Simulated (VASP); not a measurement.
# YSb (Fm-3m) in VASP: notebook, part 2 of 2

VASP 6.6.1.

## (3) Single point, PBE

INCAR

```
SYSTEM = YSb
  ALGO = Normal
  EDIFF = 1E-7
  ENCUT = 520
  GGA = PE
  ISIF = 2
  ISMEAR = 1
  LASPH = .True.
  LCHARG = .False.
  LREAL = .False.
  LWAVE = .False.
  NBANDS = 15
  NELM = 80
  PREC = Accurate
  SIGMA = 0.0227
```

KPOINTS

```
k-points
0
Gamma
  5 5 5
  0 0 0
```

POSCAR

```
YSb
1.0
    0.0000000000      3.0499980000      3.0499980000
    3.0499980000      0.0000000000      3.0499980000
    3.0499980000      3.0499980000      0.0000000000
Sb Y
1 1
Direct
    0.0000000000      0.0000000000      0.0000000000
    0.5000000000      0.5000000000      0.5000000000
```

Potentials or basis: VASP PAW PBE potentials, release 64 (Sb, Y_sv).

Started as:

```console
> cat potpaw_PBE.64/Sb/POTCAR potpaw_PBE.64/Y_sv/POTCAR > POTCAR
> mpirun -np 1 vasp_std > vasp.out
```

It took 14 s on 1 thread of Intel Xeon Platinum 8259CL at 2.50GHz (Skylake/Cascade Lake), shared host; peak memory 0.19 GiB.

Results (log left out):

```yaml
Free_energy: -12.8679 eV
Pressure: 3.4 GPa
Band_gap_on_the_k_mesh: none (metal or under the smearing width)
```

Levels at points of the mesh, in eV from the Fermi level:
| k point | band 4 | band 5 | band 6 | band 7 | band 8 | band 9 | band 10 | band 11 | band 12 | band 13 |
| --- | --- | --- | --- | --- | --- | --- | --- | --- | --- | --- |
| (0.00, 0.00, 0.00) | -22.34 | -9.64 | 1.18 | 1.18 | 1.18 | 1.46 | 1.46 | 1.46 | 2.11 | 2.11 |

The run has no spin-orbit coupling, so splittings on Sb are missing.

## (4) Single point, PBE

INCAR

```
SYSTEM = YSb
PREC     = Accurate       ! precision mode
ENCUT    = 520            ! plane-wave cutoff, eV
EDIFF    = 1E-6           ! SCF threshold, eV
ISMEAR   = 1              ! smearing method
SIGMA    = 0.0227         ! smearing width, eV
LREAL    = .False.        ! projectors in reciprocal space
LASPH    = .True.         ! aspherical terms in the spheres
NELM     = 80             ! most SCF steps
ALGO     = Normal         ! electronic algorithm
ISIF     = 2              ! what is computed and relaxed
LWAVE    = .False.        ! write WAVECAR
LCHARG   = .False.        ! write CHGCAR
GGA      = PE             ! functional
NBANDS   = 15             ! bands
```

KPOINTS

```
Automatic mesh
0
Gamma
  5 5 5
  0 0 0
```

POSCAR is that of step 3.

Potentials or basis: VASP PAW PBE potentials, release 64 (Sb, Y_sv).

Started as:

```console
> cat potpaw_PBE.64/Sb/POTCAR potpaw_PBE.64/Y_sv/POTCAR > POTCAR
> mpirun -np 1 vasp_std > vasp.out
```

OUTCAR:

```text
SYSTEM = YSb
   PREC = Accurate
   ENCUT = 520
   EDIFF = 1E-6
   ISMEAR = 1
   LREAL = .False.
   LASPH = .True.
   NELM = 80
   ISIF = 2
   GGA = PE

 ion  position               nearest neighbor table
   1  0.000  0.000  0.000-   2 3.05   2 3.05   2 3.05   2 3.05   2 3.05   2 3.05
   2  0.500  0.500  0.500-   1 3.05   1 3.05   1 3.05   1 3.05   1 3.05   1 3.05

  LATTYP: Found a face centered cubic cell.
 ALAT       =     6.0999960000

  Lattice vectors:

 A1 = (   0.0000000000,   3.0499980000,   3.0499980000)
 A2 = (   3.0499980000,   0.0000000000,   3.0499980000)
 A3 = (   3.0499980000,   3.0499980000,   0.0000000000)

Analysis of symmetry for initial positions (statically):
=====================================================================
 Subroutine PRICEL returns:
 Original cell was already a primitive cell.

 Routine SETGRP: Setting up the symmetry group for a
 face centered cubic supercell.

 Subroutine GETGRP returns: Found 48 space group operations
 (whereof 48 operations were pure point group operations)
 out of a pool of 48 trial point group operations.

The static configuration has the point symmetry O_h .

Analysis of symmetry for dynamics (positions and initial velocities):
[... 163 lines left out ...]
     10       6.5705      0.00000
     11       6.5705      0.00000
     12       7.2227      0.00000
     13       7.2227      0.00000
     14       9.8031      0.00000
[... 149 lines left out ...]
      2     -17.3122      2.00000
      3     -17.2843      2.00000
      4     -17.2572      2.00000
      5      -3.0935      2.00000
      6       2.3541      2.00000
      7       3.3098      2.00000
      8       3.6363      2.00000
      9       7.3132      0.00000
     10       8.1942      0.00000
     11       8.7461      0.00000
     12       9.2177      0.00000
     13      10.1152      0.00000
     14      12.1002      0.00000
     15      13.8047      0.00000

------------------------ aborting loop because EDIFF is reached ----------------------------------------

  FORCE on cell =-STRESS in cart. coord.  units (eV):
  Direction    XX          YY          ZZ          XY          YZ          ZX
  --------------------------------------------------------------------------------------
  -------------------------------------------------------------------------------------
  Total        1.1850573      1.1850573      1.1850573      0.0000000      0.0000000      0.0000000
  in kB       33.4596420     33.4596420     33.4596420      0.0000000      0.0000000      0.0000000
  external PRESSURE =      33.4596420 kB  Pullay stress =       0.0000000 kB

 VOLUME and BASIS-vectors are now :
 -----------------------------------------------------------------------------
  energy-cutoff  :      520.00
  volume of cell :       56.75
      direct lattice vectors                 reciprocal lattice vectors
     0.000000000  3.049998000  3.049998000    -0.163934534  0.163934534  0.163934534
     3.049998000  0.000000000  3.049998000     0.163934534 -0.163934534  0.163934534
     3.049998000  3.049998000  0.000000000     0.163934534  0.163934534 -0.163934534

 POSITION                                       TOTAL-FORCE (eV/Angst)
 -----------------------------------------------------------------------------------
      0.00000      0.00000      0.00000         0.000000     -0.000000      0.000000
      3.05000      3.05000      3.05000         0.000000      0.000000     -0.000000
 -----------------------------------------------------------------------------------
    total drift:                               -0.000000     -0.000000      0.000000

  FREE ENERGIE OF THE ION-ELECTRON SYSTEM (eV)
  ---------------------------------------------------
  free  energy   TOTEN  =       -12.8679008441 eV

  energy  without entropy=      -12.8674597459  energy(sigma->0) =      -12.86775381
```

stdout:

```text
POSCAR found type information on POSCAR SbY
 POSCAR found :  2 types and       2 ions
 scaLAPACK will be used
 LDA part: xc-table for (Slater+PW92), standard interpolation
 POSCAR, INCAR and KPOINTS ok, starting setup
 FFT: planning ... GRIDC
 FFT: planning ... GRID_SOFT
 FFT: planning ... GRID
 WAVECAR not read
 entering main loop
```

It took 12 s on 1 thread of Intel Xeon Platinum 8259CL at 2.50GHz (Skylake/Cascade Lake), shared host; peak memory 0.19 GiB.

Results:

| Item | Value |
| --- | --- |
| Free energy | -12.8679 eV |
| Pressure | 3.3 GPa |
| Band gap on the k mesh | none (metal or under the smearing width) |

The run has no spin-orbit coupling, so splittings on Sb are missing.
